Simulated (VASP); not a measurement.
VASP ran on this input.

INCAR:
```
SYSTEM = GdN
PREC = Accurate
ENCUT = 520
EDIFF = 1E-6
NELM = 100
ALGO = Normal
LREAL = .FALSE.
LASPH = .TRUE.
ISMEAR = 0
SIGMA = 0.05
GGA = PE
LMAXMIX = 6
LWAVE = .FALSE.
LCHARG = .FALSE.
ISIF = 2
IBRION = 2
NSW = 2
EDIFFG = -0.01
```

KPOINTS:
```
Automatic mesh
0
Gamma
7 7 7
0 0 0
```

File POSCAR:
```
GdN
1
    0.0000000000     2.5398000000     2.5398000000
    2.5398000000     0.0000000000     2.5398000000
    2.5398000000     2.5398000000     0.0000000000
Gd N
1 1
Direct
 -0.0137806126   0.0137806126   0.0334672021
  0.5000000000   0.5000000000   0.5000000000
```

POTCAR, in this order: Gd_3 N (PBE.64 set). Program: vasp_std.

What VASP printed:

**standard output**
```
 POSCAR found type information on POSCAR GdN
 POSCAR found :  2 types and       2 ions
 Reading from existing POTCAR
 Reading from existing POTCAR
 LDA part: xc-table for (Slater+PW92), standard interpolation
 POSCAR, INCAR and KPOINTS ok, starting setup
 WAVECAR not read
 entering main loop
       N       E                     dE             d eps       ncg     rms          rms(c)
DAV:   1     0.426456432392E+02    0.42646E+02   -0.66518E+03  2200   0.116E+03
DAV:   2    -0.154877885197E+02   -0.58133E+02   -0.54568E+02  2950   0.234E+02
DAV:   3    -0.184032859095E+02   -0.29155E+01   -0.28538E+01  2924   0.422E+01
DAV:   4    -0.184449577028E+02   -0.41672E-01   -0.41603E-01  2820   0.469E+00
DAV:   5    -0.184456980533E+02   -0.74035E-03   -0.74008E-03  2945   0.519E-01    0.242E+01
DAV:   6    -0.163459966736E+02    0.20997E+01   -0.19930E+01  2569   0.261E+01    0.225E+01
DAV:   7    -0.161154841672E+02    0.23051E+00   -0.15511E+00  2518   0.815E+00    0.156E+01
DAV:   8    -0.161200624324E+02   -0.45783E-02   -0.16873E-01  2424   0.409E+00    0.593E+00
DAV:   9    -0.161119519134E+02    0.81105E-02   -0.31857E-02  2692   0.136E+00    0.616E-01
DAV:  10    -0.161122913333E+02   -0.33942E-03   -0.86588E-04  2996   0.270E-01    0.470E-01
DAV:  11    -0.161122651157E+02    0.26218E-04   -0.32443E-04  2775   0.123E-01    0.205E-02
DAV:  12    -0.161122664706E+02   -0.13549E-05   -0.11932E-05  2849   0.314E-02    0.116E-02
DAV:  13    -0.161122664498E+02    0.20817E-07   -0.20320E-06  1995   0.105E-02
   1 F= -.16112266E+02 E0= -.16112266E+02  d E =-.161123E+02
 curvature:   0.00 expect dE= 0.000E+00 dE for cont linesearch  0.000E+00
 trial: gam= 0.00000 g(F)=  0.580E-03 g(S)=  0.000E+00 ort = 0.000E+00 (trialstep = 0.100E+01)
 search vector abs. value=  0.580E-03
 bond charge predicted
       N       E                     dE             d eps       ncg     rms          rms(c)
DAV:   1    -0.161126331956E+02   -0.36672E-03   -0.79562E-02  2323   0.264E+00    0.137E-01
DAV:   2    -0.161127947855E+02   -0.16159E-03   -0.18710E-03  2826   0.415E-01    0.859E-02
DAV:   3    -0.161127818962E+02    0.12889E-04   -0.59216E-05  2697   0.724E-02    0.219E-02
DAV:   4    -0.161127828995E+02   -0.10032E-05   -0.99887E-06  2714   0.258E-02    0.862E-03
DAV:   5    -0.161127826519E+02    0.24756E-06   -0.59691E-07  1750   0.738E-03
   2 F= -.16112783E+02 E0= -.16112783E+02  d E =-.516202E-03
 ZBRENT: can't locate minimum, use default step
 trial-energy change:   -0.000516  1 .order   -0.000517   -0.000580   -0.000454
 step:   4.0000(harm=  4.6061)  dis= 0.01486  next Energy=   -16.113603 (dE=-0.134E-02)
```

**OUTCAR**
```
------------------------ aborting loop because EDIFF is reached ----------------------------------------
  FORCE on cell =-STRESS in cart. coord.  units (eV):
  Direction    XX          YY          ZZ          XY          YZ          ZX
  --------------------------------------------------------------------------------------
  Total       -1.3483607     -1.6440394     -1.7295714     -0.0017079      0.0000000      0.0000000
  in kB      -65.9307676    -80.3885594    -84.5708162     -0.0835133      0.0000000      0.0000000
  external PRESSURE =     -76.9633811 kB  Pullay stress =       0.0000000 kB
  volume of cell :       32.77
      direct lattice vectors                 reciprocal lattice vectors
     0.000000000  2.539800000  2.539800000    -0.196865895  0.196865895  0.196865895
     2.539800000  0.000000000  2.539800000     0.196865895 -0.196865895  0.196865895
     2.539800000  2.539800000  0.000000000     0.196865895  0.196865895 -0.196865895
 POSITION                                       TOTAL-FORCE (eV/Angst)
 -----------------------------------------------------------------------------------
      0.11629      2.59024      2.53980        -0.059961      0.009889      0.000000
      2.54351      2.53936      2.53980         0.059961     -0.009889      0.000000
 -----------------------------------------------------------------------------------
    total drift:                               -0.000240      0.000029      0.000000
  FREE ENERGIE OF THE ION-ELECTRON SYSTEM (eV)
  ---------------------------------------------------
  free  energy   TOTEN  =       -16.1127826519 eV

  energy  without entropy=      -16.1127826518  energy(sigma->0) =      -16.11278265
```
(Selected blocks of OUTCAR.)

Read the log: what went wrong, and how is it fixed?

The cause: NSW is too small for the relaxation to finish. The run did not converge; its last values are not results. Against the sound run, the energy per atom (σ→0) rises by 0.001 eV/atom; the pressure rises by 0.15 GPa; the largest force increases by 0.055 eV/Å; the band gap falls by 0.04 eV. To mend it, set NSW = 40.

The mended run (PBE GGA, plane waves, VASP's PBE PAW potentials (set 64)) converges, and its OSZICAR ends with
```
   8 F= -.16113932E+02 E0= -.16113932E+02  d E =-.132105E-03
```

The compound is GdN in the rock salt structure. In the starting cell atoms are displaced from their ideal sites. The 4f electrons are frozen in the core of the lanthanide potential, so 4f levels, which can set the real gap, and their magnetism are missing.
